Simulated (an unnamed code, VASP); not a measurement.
# PbO in two plane-wave programs, part 2 of 2

One calculation is typed for both programs; each brings its own data sets. How far apart do they land? The cell is generated by rule, not measured, and may not be a known phase. The cell is taken from a series of runs on this material, whose earlier steps may have relaxed, scaled, displaced or heated it; both programs get it as it stands.

VASP 6.6.1 and the unnamed code.

So far: Set-up; VASP: relaxation of cell and atoms, PBEsol.

The structure was built from a prototype and need not be the compound's stable phase.

### 3. The unnamed code: relaxation of cell and atoms, PBEsol

Level of this step: the unnamed code beside VASP: Kohn-Sham DFT, plane waves, PBEsol (unnamed code).

The unnamed code runs on its default PAW (the set named soft_2) files.

The same cell, functional and mesh now go to the unnamed code, which takes its cutoff from its data sets.

input.yaml reads:

```yaml
crystal:
  lattice:
    - [-2.6498429472, 2.6498429472, 6.0940693254]
    - [2.6498429472, -2.6498429472, 6.0940693254]
    - [2.6498429472, 2.6498429472, -6.0940693254]
  atoms:
    - { symbol: Pb, position: [0.8872009762, 0.3494921382, 0.0] }
    - { symbol: Pb, position: [0.3494921382, 0.8872009762, 0.0] }
    - { symbol: Pb, position: [0.1127990238, 0.1127990238, 0.462291162] }
    - { symbol: Pb, position: [0.6505078618, 0.6505078618, 0.537708838] }
    - { symbol: O, position: [0.5, 0.0, 0.5] }
    - { symbol: O, position: [0.0, 0.5, 0.5] }
    - { symbol: O, position: [0.6830439596, 0.6830439596, 0.0] }
    - { symbol: O, position: [0.3169560404, 0.3169560404, 0.0] }
kpoints:
  mp_grid: { grid: [8, 8, 8] }
hamiltonian:
  xc: pbesol
scf:
  occupations: { method: fixed }
output:
  forces: true
  stress: true
  eigenvalues: true
relax:
  adjacent_minimum: "off"
  f_tol: 0.001
  max_steps: 60
  cell: { stress_tol: 0.01 }
```

Launch:

```console
> dft run input.yaml --threads 4 --pin off --max-ram 7168MiB --backend cpu --events-out ev --progress --plain --runs-dir out
```

Numbers of over 12 decimals in the logs are rounded to 6 here.

The log of the run:

```text
Engine: dft, x86_64-unknown-linux-gnu
Pseudopotentials: kind: paw
Pseudopotential: Pb, paw, valence charge 14, recommended cutoff 420 eV (normal), Pb.paw
Pseudopotential: O, paw, valence charge 6, recommended cutoff 420 eV (normal), O.paw
Functional definition: PBEsol
  exchange = pbesol_x
  correlation = pbesol_c
Crystal: 8 atoms, lattice volume = 171.162 Å³
Basis set: ecut = 420 eV, 3333 PW (Γ), exchange–correlation on 96×96×96 points (8 copies of the dense FFT grid, shifted against one another)
Bands: 48, of which v1, the nominal top of the filled ones, is band 40 counted from 1 (39 counted from 0)
Symmetry: 8 space group operations
Space group: I-42m (ITA 121), of the structure as read, at distance tolerance 5.6e-5 Å
k-points: 59 of 512 (time reversal used)
Non-local potential: Pb, projectors of the file, l = 0: 2, l = 1: 2, l = 2: 2, l = 3: 2
Non-local potential: O, projectors of the file, l = 0: 2, l = 1: 2, l = 2: 1
PAW form: soft (Blöchl's): semilocal exchange-correlation on the pseudo side does not see the compensation charge
PAW frozen core: Pb, regenerated for the run's functional, and the local potential with it (the file was generated under x = pbe(κ = 0.804, μ = 0.219515), c = pbe(β = 0.066725))
PAW frozen core: O, regenerated for the run's functional, and the local potential with it (the file was generated under x = pbe(κ = 0.804, μ = 0.219515), c = pbe(β = 0.066725))
PAW one-centre angular grid: Pb, 590 points (default); XC on 64 Gauss nodes
PAW one-centre angular grid: O, 110 points (default); XC on 64 Gauss nodes
Initial density: superposition of atomic densities (neutral atoms: chi_scale 0, normalization atom), corrected by the library's trained network
Initial wavefunctions: pseudopotential atomic-orbital guess
Functional: x = pbesol(κ = 0.804, μ = 0.123457), c = pbesol(β = 0.046)
SCF iter   1: F=—  HF=-49260.376238 eV  |F-HF|=—  |Δ(HF+E_count)|=         —  Δρ=1.58e-2  dr2=4.15e-1  ethr=1.77e-3  ⟨swp⟩=5.0  Hψ=11189  notcnv=0  defer=341
preconditioner: auto → Resta (q_TF=auto, 2.403 Å⁻¹)  ε∞=3.9  [insulator: Δε(μ)=0.245 eV  Ē_g=14.819 eV  n_scr=36 (ndim 8)  ℏωp=25.4 eV  f_vac=0.060  ε∞_Penn≈3.9]
SCF iter   2: F=—  HF=-49260.314196 eV  |F-HF|=—  |Δ(HF+E_count)|=   6.20e-2  Δρ=8.26e-3  dr2=9.25e-2  ethr=5.19e-4  ⟨swp⟩=2.4  Hψ=5824  notcnv=0  defer=353
SCF iter   3: F=—  HF=-49260.295499 eV  |F-HF|=—  |Δ(HF+E_count)|=   1.87e-2  Δρ=1.49e-3  dr2=2.32e-3  ethr=1.16e-4  ⟨swp⟩=2.2  Hψ=3502  notcnv=0  defer=353
SCF iter   4: F=—  HF=-49260.295593 eV  |F-HF|=—  |Δ(HF+E_count)|=   9.44e-5  Δρ=8.38e-4  dr2=1.30e-3  ethr=2.90e-6  ⟨swp⟩=2.7  Hψ=5305  notcnv=0  defer=353
SCF iter   5: F=—  HF=-49260.295436 eV  |F-HF|=—  |Δ(HF+E_count)|=   1.57e-4  Δρ=2.12e-4  dr2=1.14e-4  ethr=1.63e-6  ⟨swp⟩=2.0  Hψ=3425  notcnv=0  defer=353
SCF iter   6: F=—  HF=-49260.295479 eV  |F-HF|=—  |Δ(HF+E_count)|=   4.28e-5  Δρ=9.97e-5  dr2=1.95e-5  ethr=1.43e-7  ⟨swp⟩=2.0  Hψ=3911  notcnv=0  defer=352
SCF iter   7: F=—  HF=-49260.295549 eV  |F-HF|=—  |Δ(HF+E_count)|=   7.04e-5  Δρ=3.24e-5  dr2=2.46e-6  ethr=2.44e-8  ⟨swp⟩=2.2  Hψ=3748  notcnv=0  defer=350
SCF iter   8: F=—  HF=-49260.295550 eV  |F-HF|=—  |Δ(HF+E_count)|=   7.95e-7  Δρ=7.97e-6  dr2=1.47e-7  ethr=3.08e-9  ⟨swp⟩=2.0  Hψ=3511  notcnv=0  defer=351
SCF iter   9: F=-49260.295550 eV  HF=-49260.295550 eV  |F-HF|=1.35e-9  |Δ(HF+E_count)|=   2.03e-8  Δρ=1.37e-6  dr2=4.47e-9  ethr=1.25e-10  ⟨swp⟩=14.0  Hψ=16471  notcnv=0
SCF 1 converged in 9 iterations: F = -49260.295550 eV  dr2 = 4.47e-9
  greatest PAW one-centre occupation: 0.981 electrons in one spin orbital (limit 2), on the Pb atom at site 2 (counted from 0), in its partial waves of l = 2
relax step   1: F+E_penalty+E_count = -49260.29555029 eV  Δ(F+E_penalty+E_count) = +0.000e0 eV  max|allowed force component| = 7.581e-4 eV/Å  Δτ_max = 0.0000 Å  P = -0.001 GPa  Ω = 171.162 Å³  (9 SCF iters, dr2 threshold 1.00e-7 eV, accepted)
[...]
relax step   4: F+E_penalty+E_count = -49260.29565424 eV  Δ(F+E_penalty+E_count) = -9.161e-5 eV  max|allowed force component| = 1.826e-3 eV/Å  Δτ_max = 0.0005 Å  P = +0.020 GPa  Ω = 171.109 Å³  energy of the carried Pulay correction = +9.802e-5 eV  (7 SCF iters, dr2 threshold 6.76e-11 eV, rejected (line search))
[...]
relax step   5: F+E_penalty+E_count = -49260.29556964 eV  Δ(F+E_penalty+E_count) = -7.000e-6 eV  max|allowed force component| = 3.555e-4 eV/Å  Δτ_max = 0.0002 Å  P = +0.001 GPa  Ω = 171.155 Å³  energy of the carried Pulay correction = +1.067e-5 eV  (8 SCF iters, accepted)
[...]
relax step   6: F+E_penalty+E_count = -49260.29552427 eV  Δ(F+E_penalty+E_count) = +4.537e-5 eV  max|allowed force component| = 3.475e-4 eV/Å  Δτ_max = 0.0000 Å  P = +0.001 GPa  Ω = 171.155 Å³  stress off target by 4.28e-3 GPa  SCF on the basis re-selected at this cell (its energy is not comparable with the rows above)  (7 SCF iters)
basis re-selected at this cell: Δ(F+E_penalty+E_count) = +4.537e-5 eV, ΔP = -0.000 GPa vs the last step (what re-selecting the basis moved, of the pressure what is left beyond the Pulay correction that the steps carried, after the strain that the cell walked since its last selection, with what the two solves' SCF thresholds leave and, on support functions, any second-order correction that the steps lacked; it is no m [...]
SCF converged after 7 iterations
Free energy (F): -49260.295524 eV
Harris-Foulkes:  -49260.295524 eV  (|F-HF|=1.46e-11)
Internal energy: -49260.295524 eV  (E = F + TS)
E sigma→0 (E₀):  -49260.295524 eV
Fermi energy:    7.590435 eV
--- Per-component energies (eV) ---
  E_band       = -289.355787
  E_kinetic    = 1846.501562
  E_local      = -6142.632986  (includes V_loc(G=0)·N_el)
  E_nonlocal   = 1603.631993
  E_hartree    = 2391.110799
  E_xc         = -1166.387637
  E_vxc        = -902.959678  (∫ρ·V_xc dr)
  E_paw        = -41627.041377  (= ΣΔE_a)
  E_vpaw       = -1476.127922  (= ΣTr[D̂ρ^β])
  E_aug_tail   = 0.009633  (compensation charges beyond the density's cutoff)
  E_ewald      = -6165.877129
  E_core_change = 0.389618  (= ΣΔE_core)
  E_smearing   = -0.000000  (= −TS)
  E_closure    = 0.000000  (closes the sum)
  Σ components = -49260.295524   (vs F -49260.295524, Δ=0.00e0)
--- Forces (eV/Å), atoms counted from 1 ---
  atom   1  Pb    -0.00011597     0.00011597     0.00007003
  atom   2  Pb     0.00011597    -0.00011597     0.00007003
  atom   3  Pb    -0.00011597    -0.00011597    -0.00007003
  atom   4  Pb     0.00011597     0.00011597    -0.00007003
  atom   5  O      0.00000000    -0.00000000     0.00000000
  atom   6  O      0.00000000     0.00000000     0.00000000
  atom   7  O      0.00000000     0.00000000     0.00034745
  atom   8  O      0.00000000    -0.00000000    -0.00034745
  max |Σ_I F_I| component: 2.56e-17 eV/Å
--- Stress (GPa, compression-positive) ---
       -0.000830       0.000000       0.000000
       -0.000000      -0.000830      -0.000000
        0.000000      -0.000000       0.004278
  P = ⅓ Tr σ = 0.0009 GPa (0.009 kbar)
--- Band table (eV; the first three rows and the last of 59) ---
  k-point 0: bands = [... 36 lower, 5.7986, 6.7798, 7.5904, 7.5904, 8.0028, 10.4089, 10.4714, 10.8004, ... 4 higher]
  k-point 1: bands = [... 36 lower, 5.8039, 6.6859, 7.1510, 7.4469, 8.4817, 10.2464, 10.7458, 10.8770, ... 4 higher]
  k-point 2: bands = [... 36 lower, 5.9534, 6.2725, 6.9981, 7.0752, 9.0887, 9.9795, 10.7800, 11.4435, ... 4 higher]
  k-point 58: bands = [... 36 lower, 5.8335, 6.4298, 7.4776, 7.4776, 8.5425, 9.2694, 9.6684, 10.4893, ... 4 higher]
--- Relaxed structure (5 steps of the walk, 4 accepted, 1 SCFs on fresh bases) ---
  F+E_penalty+E_count = -49260.29552427 eV   max|allowed force component| = 3.475e-4 eV/Å   (the final SCF, on the basis selected at the relaxed cell)
  cell:  # Å, volume = 171.1546 Å³
    - [-2.649056, 2.649056, 6.097424]
    - [2.649056, -2.649056, 6.097424]
    - [2.649056, 2.649056, -6.097424]
  atoms:
    - { symbol: Pb, position: [0.887233, 0.349442, 0.0] }
    - { symbol: Pb, position: [0.349442, 0.887233, 0.0] }
    - { symbol: Pb, position: [0.112767, 0.112767, 0.462209] }
    - { symbol: Pb, position: [0.650558, 0.650558, 0.537791] }
    - { symbol: O, position: [0.5, 0, 0.5] }
    - { symbol: O, position: [0, 0.5, 0.5] }
    - { symbol: O, position: [0.683025, 0.683025, 0] }
    - { symbol: O, position: [0.316975, 0.316975, 0] }
```

The job ended after 35 s (4 threads of Intel Xeon 6975P-C (Granite Rapids), shared host; peak memory 0.78 GiB).

### 4. Comparison

Known differences besides the potentials themselves: fixed occupations in the unnamed code, narrow Gaussian smearing in VASP; the cutoff is 420 eV in the unnamed code and 600 eV in VASP; the unnamed code makes its cores anew for this functional, VASP keeps those of its PBE data sets; the unnamed code adds a Pulay correction to the stress that steers its cell, VASP none. Total energies have different zeros and are not compared.

The two programs side by side:

| quantity | unnamed code | VASP | difference |
| --- | --- | --- | --- |
| volume (Å³) | 171.15 | 170.60 | +0.32 % |
| edge a after relaxation, in the typed setting (Å) | 7.156 | 7.145 | +0.16 % |

### 5. Outcome

* difference in volume (relaxation of cell and atoms, PBEsol): 0.32 %

The difference in volume is 0.32 % (relaxation of cell and atoms, PBEsol), within the 1.2 % picked in this series as the mark of a large difference, as far as the stopping tolerances let one tell. Such differences can come from data sets, numerical settings and the points named under the comparisons, not from the functional's error against experiment.

[Lines on the potential files, build, host, timing and source positions are cut from VASP's logs without a mark.]

[Logs are printed without paths, hosts, clocks, repeated set-up lines and the standing remarks that a program may print on its own settings, such as how far it seeks lower states.]

[Hosts, paths, dates, database ids (printed as entryN), source tags and the programs' standing remarks are cut or masked in the printed files.]

[VASP runs that did not converge can be left out without a line of their own.]
